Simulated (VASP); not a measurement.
Method: PBE GGA, VASP's PBE PAW potentials (set 64) (plane waves; VASP).

Input for VASP

### INCAR
```
! general
SYSTEM   =  La
PREC     =  Accurate
ENCUT    =  550   ! plane-wave cut-off (eV)
LREAL    =  F
LASPH    =  T

! electronic loop
EDIFF    =  1E-6   ! SCF stop (eV)
NELM     =  100   ! most electronic steps
ALGO     =  Normal   ! blocked Davidson
LMAXMIX  =  6   ! l cut-off of mixed one-centre charges

! smearing
ISMEAR   =  1   ! Methfessel-Paxton
SIGMA    =  0.1   ! width (eV)

! functional
GGA      =  PE

! ions
ISIF     =  2   ! forces and stress, cell fixed

! output
LWAVE    =  F
LCHARG   =  F
```

File POSCAR:
```
La
1
    1.9405930000    -3.2402980000     0.0000000000
    1.9405930000     3.2402980000     0.0000000000
    0.0000000000     0.0000000000    12.0553800000
La
4
Direct
  0.0000000000   0.0000000000   0.5000000000
  0.0000000000   0.0000000000   0.0000000000
  0.3333330000   0.6666670000   0.2500000000
  0.6897900000   0.3564560000   0.7500000000
```

KPOINTS:
```
Automatic mesh
0
Gamma
8 8 3
0 0 0
```

POTCAR, in this order: La (PBE.64 set). Program: vasp_std.

What VASP printed:

OSZICAR:
```
       N       E                     dE             d eps       ncg     rms          rms(c)
DAV:   1     0.579768915844E+03    0.57977E+03   -0.15618E+04  3536   0.241E+03
DAV:   2     0.124545530506E+03   -0.45522E+03   -0.44955E+03  5400   0.447E+02
DAV:   3    -0.198099009829E+01   -0.12653E+03   -0.12556E+03  6470   0.278E+02
DAV:   4    -0.171976433075E+02   -0.15217E+02   -0.15006E+02  6528   0.989E+01
DAV:   5    -0.192293576472E+02   -0.20317E+01   -0.19694E+01  6848   0.346E+01    0.477E+00
DAV:   6    -0.194759183946E+02   -0.24656E+00   -0.27072E+00  6896   0.120E+01    0.243E+00
DAV:   7    -0.195145268668E+02   -0.38608E-01   -0.42236E-01  6824   0.480E+00    0.682E-01
DAV:   8    -0.195212231995E+02   -0.66963E-02   -0.92646E-02  6784   0.192E+00    0.418E-01
DAV:   9    -0.195253654510E+02   -0.41423E-02   -0.18838E-02  6352   0.103E+00    0.211E-01
DAV:  10    -0.195268843395E+02   -0.15189E-02   -0.39087E-03  6592   0.452E-01    0.145E-01
DAV:  11    -0.195274959292E+02   -0.61159E-03   -0.19135E-03  6440   0.356E-01    0.302E-02
DAV:  12    -0.195274814019E+02    0.14527E-04   -0.14504E-04  6632   0.118E-01    0.215E-02
DAV:  13    -0.195274843713E+02   -0.29695E-05   -0.17710E-05  6040   0.385E-02    0.892E-03
DAV:  14    -0.195274844080E+02   -0.36668E-07   -0.36612E-06  3800   0.246E-02
   1 F= -.19527484E+02 E0= -.19527494E+02  d E =0.275206E-04
```

### OUTCAR
```
------------------------ aborting loop because EDIFF is reached ----------------------------------------
  FORCE on cell =-STRESS in cart. coord.  units (eV):
  Direction    XX          YY          ZZ          XY          YZ          ZX
  --------------------------------------------------------------------------------------
  Total       -1.2994062     -0.0609066      0.0103738      0.0717932      0.0000000      0.0000000
  in kB      -13.7317285     -0.6436426      0.1096272      0.7586886      0.0000000      0.0000000
  external PRESSURE =      -4.7552480 kB  Pullay stress =       0.0000000 kB
  volume of cell :      151.61
      direct lattice vectors                 reciprocal lattice vectors
     1.940593000 -3.240298000  0.000000000     0.257653202 -0.154306795  0.000000000
     1.940593000  3.240298000  0.000000000     0.257653202  0.154306795  0.000000000
     0.000000000  0.000000000 12.055380000     0.000000000  0.000000000  0.082950517
 POSITION                                       TOTAL-FORCE (eV/Angst)
 -----------------------------------------------------------------------------------
      0.00000      0.00000      6.02769         0.009223     -0.000339      0.001443
      0.00000      0.00000      0.00000         0.009223     -0.000339     -0.001443
      1.94059      1.08010      3.01384         0.012795     -0.028368      0.000000
      2.03034     -1.08010      9.04153        -0.031241      0.029046      0.000000
 -----------------------------------------------------------------------------------
    total drift:                                0.000316     -0.000105     -0.000000
  FREE ENERGIE OF THE ION-ELECTRON SYSTEM (eV)
  ---------------------------------------------------
  free  energy   TOTEN  =       -19.5274844080 eV

  energy  without entropy=      -19.5275119286  energy(sigma->0) =      -19.52749358
```
(Selected blocks of OUTCAR.)

The material is La in a distorted dhcp structure: the cell is strained in the plane, so that it is no longer hexagonal, and the fourth atom is moved off its ideal site. The forces and the uneven stress belong to this distorted structure, which was not relaxed. The run is one of a series of settings (ENCUT = 550 against the base run), some of them coarse on purpose.
